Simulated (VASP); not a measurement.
```
TlBr
1.0
    4.00677     0.00000     0.00000
    0.00000     4.00677     0.00000
    0.00000     0.00000     4.00677
Tl Br
1 1
Direct
  0.00000   0.00000   0.00000
  0.50000   0.50000   0.50000
```

All values below come from HSEsol screened hybrid, VASP's PBE PAW potentials (set 64) (plane waves; VASP). Numerical set-up: 520 eV cut-off, 6×6×6 Γ-centred mesh, Gaussian smearing of 0.050 eV, potentials Tl_d Br.

Give the stress tensor in GPa (positive for a compressed cell).

```
-1.30   0.00   0.00
 0.00  -1.30   0.00
 0.00   0.00  -1.30
```
The pressure is its mean diagonal, -1.30 GPa.

The compound is TlBr in the CsCl type structure. This cell is one point of a volume scan, at 0.97 of the reference volume. The cell's shape comes from a PBE relaxation.
